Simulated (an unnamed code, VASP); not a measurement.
## One calculation of SiIrO, two programs

```
Si Ir O
1.0
     2.71752    0.00000    0.00000
     0.00000    3.77040    0.00000
    -0.54643    0.00000    3.75435
Si Ir O
1 1 1
Direct
  0.45595 0.50000 0.31376
  0.64012 0.00000 0.65702
  0.90393 0.50000 0.02921
```

Change from the starting cell: the structure that the rattled cell fell into.

Alike in both runs: task relaxation of cell and atoms; functional PBE; k mesh 6 × 4 × 4; occupations gaussian, width 0.1 eV; no spin polarisation.

|  | VASP | unnamed code |
| --- | --- | --- |
| version | VASP 6.6.1 | unnamed code |
| potentials or method | VASP PAW PBE potentials, release 64 (Si, Ir, O) | scalar-relativistic, plane waves, PAW |
| plane-wave cutoff (eV) | 600 | 420 |
| valence electrons in the cell | 19 | 27 |

The unnamed code gave:

```
gap on the k mesh at the Fermi level, each at its own relaxed structure (eV) : none
relaxed volume (Å³/atom)                                                     : 14.02
relaxed cell length with the largest relative difference (Å)                 : 4.850
energy change over the relaxation (meV/atom)                                 : -188
```

Q: What did VASP give for the same quantities?

A: gap on the k mesh at the Fermi level, each at its own relaxed structure (eV): none; relaxed volume (Å³/atom): 13.93; relaxed cell length with the largest relative difference (Å): 4.732; energy change over the relaxation (meV/atom): -182.

A gap of «none» marks a metal or a gap that the smearing closes. The two sets of potentials don't hold the same shells in valence.

Caveats: the k mesh is coarse (spacing up to 0.42 Å⁻¹), so the values aren't converged; an odd number of electrons without spin polarisation forces a metal; a magnetic or distorted state may lie lower. Spin-orbit coupling is left out, which matters for the levels of Ir.

Run times:

- unnamed code: 59 s of wall time on 1 thread of an Arm Neoverse V1, started by `dft run input.yaml --threads 1 --pin off --max-ram 2048MiB --backend cpu --events-out ev --progress --plain --runs-dir out`.

Each time is that of a single run on a shared host, so it is rough. The unnamed code's time covers its whole relaxation, of 16 steps. The unnamed code was a development build.
